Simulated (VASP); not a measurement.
Computed with PBE GGA, VASP's PBE PAW potentials (set 64) (plane waves; VASP).

VASP input:

KPOINTS:
```
Automatic mesh
0
Gamma
5 5 4
0 0 0
```

### POSCAR
```
Te
1
    2.1980610000    -3.9243150000     0.0000000000
    2.1980610000     3.9243150000     0.0000000000
    0.0000000000     0.0000000000     5.9641020000
Te
3
Direct
  0.0000000000   0.2630000000   0.6666670000
  0.7370000000   0.7370000000   0.0000000000
  0.2763000000   0.0133000000   0.3333330000
```

### INCAR
```
! general
SYSTEM  = Te
PREC    = Accurate
ENCUT   = 400
LREAL   = .FALSE.   ! projection in real space or not
LASPH   = .TRUE.
ISYM    = 0

! electronic loop
EDIFF   = 1E-6
NELM    = 100
ALGO    = Normal   ! blocked Davidson
LMAXMIX = 4

! smearing
ISMEAR  = 0   ! Gaussian
SIGMA   = 0.05   ! width (eV)

! functional
GGA     = PE   ! PBE

! ions
ISIF    = 2   ! forces and stress, cell fixed

! output
LWAVE   = .FALSE.
LCHARG  = .FALSE.
```

POTCAR, in this order: Te (PBE.64 set). Program: vasp_std.

The run wrote:

File OSZICAR:
```
       N       E                     dE             d eps       ncg     rms          rms(c)
DAV:   1     0.678227298449E+02    0.67823E+02   -0.56063E+03  1326   0.886E+02
DAV:   2    -0.487836833706E+01   -0.72701E+02   -0.69933E+02  1792   0.144E+02
DAV:   3    -0.934285373562E+01   -0.44645E+01   -0.44357E+01  1586   0.411E+01
DAV:   4    -0.942538828426E+01   -0.82535E-01   -0.82495E-01  1800   0.680E+00
DAV:   5    -0.942618443651E+01   -0.79615E-03   -0.79614E-03  1609   0.598E-01    0.121E+01
DAV:   6    -0.940914904489E+01    0.17035E-01   -0.20315E-02  1416   0.969E-01    0.769E+00
DAV:   7    -0.940677234860E+01    0.23767E-02   -0.43519E-02  1411   0.146E+00    0.302E-01
DAV:   8    -0.940605569180E+01    0.71666E-03   -0.80021E-03  1356   0.575E-01    0.164E-01
DAV:   9    -0.940609193496E+01   -0.36243E-04   -0.22416E-04  1699   0.115E-01    0.107E-01
DAV:  10    -0.940613363596E+01   -0.41701E-04   -0.53703E-05  1351   0.530E-02    0.243E-02
DAV:  11    -0.940612862183E+01    0.50141E-05   -0.18349E-05  1386   0.289E-02    0.118E-02
DAV:  12    -0.940612892053E+01   -0.29871E-06   -0.16407E-06   843   0.870E-03
   1 F= -.94061289E+01 E0= -.94061289E+01  d E =-.219150E-11
```

**OUTCAR**
```
------------------------ aborting loop because EDIFF is reached ----------------------------------------
  FORCE on cell =-STRESS in cart. coord.  units (eV):
  Direction    XX          YY          ZZ          XY          YZ          ZX
  --------------------------------------------------------------------------------------
  Total        1.1147762      0.4821623      0.9351730      0.1334065     -0.3509273     -0.1928426
  in kB       17.3587962      7.5080164     14.5620960      2.0773467     -5.4644833     -3.0028581
  external PRESSURE =      13.1429695 kB  Pullay stress =       0.0000000 kB
  volume of cell :      102.89
      direct lattice vectors                 reciprocal lattice vectors
     2.198061000 -3.924315000  0.000000000     0.227473214 -0.127410771  0.000000000
     2.198061000  3.924315000  0.000000000     0.227473214  0.127410771  0.000000000
     0.000000000  0.000000000  5.964102000     0.000000000  0.000000000  0.167669835
 POSITION                                       TOTAL-FORCE (eV/Angst)
 -----------------------------------------------------------------------------------
      0.57809      1.03209      3.97607         0.230050      0.140614     -0.086708
      3.23994      0.00000      0.00000        -0.227599     -0.021165      0.049074
      0.63656     -1.03209      1.98803        -0.002451     -0.119449      0.037634
 -----------------------------------------------------------------------------------
    total drift:                                0.000034      0.000030     -0.000017
  FREE ENERGIE OF THE ION-ELECTRON SYSTEM (eV)
  ---------------------------------------------------
  free  energy   TOTEN  =        -9.4061289205 eV

  energy  without entropy=       -9.4061289205  energy(sigma->0) =       -9.40612892
```
(Selected blocks of OUTCAR.)

The compound is Te in the trig structure. The cell was not relaxed at this level and is slightly distorted from the hexagonal shape of trigonal Te, and atoms are displaced from their ideal sites, so the stress and forces are those of a distorted crystal. The run is one of a series of settings (ISYM = 0 against the base run), some of them coarse on purpose.
